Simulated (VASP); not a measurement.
Method: PBEsol GGA, VASP's PBE PAW potentials (set 64) (plane waves; VASP). For the alloy's cell: Settings: 400 eV cut-off, 5×5×5 Γ-centred mesh, tetrahedra with Blöchl corrections, potentials Ga_d Sb P.

```json
[
 {"end member": "GaP (zinc blende)", "E (eV/atom)": "-4.9607", "V (Å³/atom)": "20.04", "gap (eV)": "1.45"},
 {"end member": "GaSb (zinc blende)", "E (eV/atom)": "-4.0769", "V (Å³/atom)": "28.50", "gap (eV)": "0.02"}
]
```

An ordered cell with a fraction 0.50 of the second end member relaxes to

```yaml
crystal:
  lattice:
    - [5.76070, 0.00000, 0.00000]
    - [0.00000, 5.76070, 0.00000]
    - [0.00000, 0.00000, 5.78072]
  atoms:
    - { symbol: Ga, position: [0.00000, 0.00000, 0.97342] }
    - { symbol: Ga, position: [0.50000, 0.50000, 0.97342] }
    - { symbol: Ga, position: [0.50000, 0.00000, 0.52658] }
    - { symbol: Ga, position: [0.00000, 0.50000, 0.52658] }
    - { symbol: Sb, position: [0.25000, 0.25000, 0.25000] }
    - { symbol: Sb, position: [0.75000, 0.75000, 0.25000] }
    - { symbol: P, position: [0.75000, 0.25000, 0.75000] }
    - { symbol: P, position: [0.25000, 0.75000, 0.75000] }
```

Unless said otherwise, spin-orbit coupling is left out, though it shifts the bands of the heavy elements here.

Question: Estimate the mixing energy, the deviation from a linear volume and the gap.

Answer: Its energy is -4.4462 eV/atom, so the mixing energy is 73 meV/atom. The volume of 23.98 Å³/atom lies -1.2 % from the linear mean. The cell is gapped, 0.11 eV.
